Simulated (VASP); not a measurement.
Consider the following.

```
Ho
1.0
    1.82177    -3.15540     0.00000
    1.82177     3.15540     0.00000
    0.00000     0.00000     5.62744
Ho
2
Direct
  0.33333   0.66667   0.25000
  0.66667   0.33333   0.75000
```

All values below come from revPBE GGA, VASP's PBE PAW potentials (set 64) (plane waves; VASP). Settings: 520 eV cut-off, 13×13×7 Γ-centred mesh, tetrahedra with Blöchl corrections, potentials Ho_3.

The 4f electrons are frozen in the core of the lanthanide potential, so the 4f levels and their magnetism are missing.

Tabulate the total density of states (states/eV per cell) against energy (eV; zero at the valence-band maximum or, without a gap, the Fermi level).

(E (eV), DOS (states/eV)): (-9.92, 0.00); (-9.54, 0.00); (-9.26, 0.00); (-8.89, 0.00); (-8.51, 0.00); (-8.23, 0.00); (-7.86, 0.00); (-7.48, 0.00); (-7.20, 0.00); (-6.82, 0.00); (-6.45, 0.00); (-6.17, 0.00); (-5.79, 0.00); (-5.42, 0.00); (-5.13, 0.02); (-4.76, 0.16); (-4.38, 0.24); (-4.10, 0.30); (-3.73, 0.40); (-3.35, 0.44); (-3.07, 0.56); (-2.70, 0.73); (-2.32, 1.03); (-2.04, 1.85); (-1.66, 1.68); (-1.29, 1.83); (-1.01, 2.03); (-0.63, 1.89); (-0.26, 3.18); (0.03, 4.71); (0.40, 1.57)The table stops here because only 13 bands were computed, which leaves the density of states at higher energies incomplete.
Within 2 eV below the Fermi level the largest weight inside VASP's projection spheres is Ho d, then Ho p.

The compound is Ho in the hcp structure. It was relaxed first.
